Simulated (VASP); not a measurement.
These are PBEsol GGA, VASP's PBE PAW potentials (set 64) (plane waves; VASP 6.6.1) values and carry that method's errors.

Gaps are without spin-orbit coupling.

Question: Order these relaxed crystals by band gap, smallest first: CsH, Pm-3m (221); MoTe2, P6_3/mmc (194); MgTe, P6_3mc (186); AlN, F-43m (216).

Answer: MoTe2, P6_3/mmc (194) (0.72 eV), MgTe, P6_3mc (186) (2.36 eV), CsH, Pm-3m (221) (2.49 eV), AlN, F-43m (216) (3.18 eV)
